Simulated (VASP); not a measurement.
Level of theory: r2SCAN meta-GGA with spin-orbit coupling, VASP's PBE PAW potentials (set 64) (plane waves; VASP).

VASP input:

### INCAR
```
LASPH  =  .TRUE.   ! aspherical one-centre terms
SYSTEM  =  Ni2Ge
LCHARG  =  .FALSE.
PREC  =  Accurate
LSORBIT  =  .TRUE.
MAGMOM  =  0 0 0 0 0 0 0 0 0 0 0 0 0 0 0 0 0 0
GGA_COMPAT  =  .FALSE.
NELM  =  100   ! most electronic steps
ENCUT  =  400   ! plane-wave cut-off (eV)
SIGMA  =  0.05
METAGGA  =  R2SCAN
LMIXTAU  =  .TRUE.
ALGO  =  Normal
LWAVE  =  .FALSE.
LMAXMIX  =  4
LREAL  =  .FALSE.
ISMEAR  =  0   ! Gaussian
EDIFF  =  1E-6
```

### KPOINTS_OPT
```
k-points along high-symmetry lines
5
Line-mode
Reciprocal
  0.000000   0.000000   0.000000 ! GAMMA
  0.500000   0.000000   0.000000 ! M

  0.500000   0.000000   0.000000 ! M
  0.333333   0.333333   0.000000 ! K

  0.333333   0.333333   0.000000 ! K
  0.000000   0.000000   0.000000 ! GAMMA

  0.000000   0.000000   0.000000 ! GAMMA
  0.000000   0.000000   0.500000 ! A

  0.000000   0.000000   0.500000 ! A
  0.500000   0.000000   0.500000 ! L

  0.500000   0.000000   0.500000 ! L
  0.333333   0.333333   0.500000 ! H

  0.333333   0.333333   0.500000 ! H
  0.000000   0.000000   0.500000 ! A

  0.500000   0.000000   0.500000 ! L
  0.500000   0.000000   0.000000 ! M

  0.333333   0.333333   0.500000 ! H
  0.333333   0.333333   0.000000 ! K
```

### POSCAR
```
Ni2Ge
3.9766410
  0.9999999834   0.0000000000   0.0000000000
 -0.4999999917   0.8660254992   0.0000000000
  0.0000000000   0.0000000000   1.2645199295
Ni Ge
4 2
Cartesian
  0.5000004917   0.2886748777   0.3161299824
 -0.0000005000   0.5773506215   0.9483899471
  0.0000000000   0.0000000000   0.0000000000
  0.0000000000   0.0000000000   0.6322599647
  0.5000004917   0.2886748777   0.9483899471
 -0.0000005000   0.5773506215   0.3161299824
```

**KPOINTS**
```
Automatic mesh
0
Gamma
8 8 6
0 0 0
```

POTCAR, in this order: Ni Ge_d (PBE.64 set). Program: vasp_ncl.

Problem. Predict the energy per atom (σ→0), band gap (over mesh and band path).

Solution. 
* **energy per atom (σ→0)**: -12.841 eV/atom
* **band gap (over mesh and band path)**: none (metal, semimetal or under 0.01 eV)

File OSZICAR:
```
...
DAV:  15    -0.770483640155E+02   -0.34256E-04   -0.20445E-04  7040   0.120E-01    0.164E-02
DAV:  16    -0.770483993283E+02   -0.35313E-04   -0.25634E-05  6648   0.465E-02    0.997E-03
DAV:  17    -0.770484040855E+02   -0.47572E-05   -0.63039E-06  6080   0.180E-02    0.270E-03
DAV:  18    -0.770484053202E+02   -0.12347E-05   -0.14589E-06  4832   0.102E-02    0.111E-03
DAV:  19    -0.770484056262E+02   -0.30604E-06   -0.18346E-07  3408   0.380E-03
   1 F= -.77048406E+02 E0= -.77046047E+02  d E =-.471799E-02  mag=    -0.0000    -0.0000    -0.0000
       N       E                     dE             ncg
       N       E                     dE             ncg
```

The structure comes from a computed database's Ni2Ge entry (P6_3/mmc); how it stands against other phases isn't given here. It was relaxed first.
